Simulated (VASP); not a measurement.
A convergence study with VASP on GaAs (zinc blende): one setting is varied, all else stays as given below, so the limit is that of these other settings. Each run relaxes cell and ions from the cell shown.

```
CELL_PARAMETERS angstrom
      0.00000     2.82500     2.82500
      2.82500     0.00000     2.82500
      2.82500     2.82500     0.00000
ATOMIC_POSITIONS crystal
  Ga 0.00000 0.00000 0.00000
  As 0.25000 0.25000 0.25000
```

Level of theory: PBE GGA, VASP's PBE PAW potentials (set 64) (plane waves; VASP). The tightest run used: 550 eV cut-off, 12×12×12 Γ-centred mesh, Gaussian smearing of 0.050 eV, potentials Ga_d As.

| setting | relaxed volume (Å³/atom) | E (eV/atom) | irreducible k-points |
|---|---|---|---|
| 2×2×2 mesh | 28.674 | -3.0980 | 3 |
| 3×3×3 mesh | 24.892 | -3.8597 | 4 |
| 4×4×4 mesh | 23.878 | -4.0502 | 8 |
| 5×5×5 mesh | 23.770 | -4.1065 | 10 |
| 6×6×6 mesh | 23.742 | -4.1254 | 16 |

### Question
These are the cheaper rows. Estimate the results at 12×12×12 mesh, and how far the last row shown lies from them.

### Answer

| quantity | tightest run | last row shown is off by |
|---|---|---|
| relaxed volume (Å³/atom) | 23.772 | -0.029 |
| E (eV/atom) | -4.1381 | 0.0127 |

The compound is GaAs in the zinc blende structure.
